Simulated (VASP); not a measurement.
Given:

```yaml
crystal:
  lattice:
    - [0.00000, 3.33943, 3.33943]
    - [3.33943, 0.00000, 3.33943]
    - [3.33943, 3.33943, 0.00000]
  atoms:
    - { symbol: Sn, position: [0.00000, 0.00000, 0.00000] }
    - { symbol: Sn, position: [0.25000, 0.25000, 0.25000] }
```

All values below come from vdW-DF-cx, VASP's PBE PAW potentials (set 64) (plane waves; VASP). Run with 520 eV cut-off, 10×10×10 Γ-centred mesh, first-order Methfessel-Paxton smearing of 0.10 eV, potentials Sn_d.

### Question
Give the stress tensor in GPa (positive for a compressed cell).

### Answer

```
-2.02   0.00   0.00
 0.00  -2.02   0.00
 0.00   0.00  -2.02
```
The pressure is its mean diagonal, -2.02 GPa.

The compound is Sn in the diamond structure, grey tin, stable below 13 °C. This cell is one point of a volume scan, at 1.06 of the reference volume.
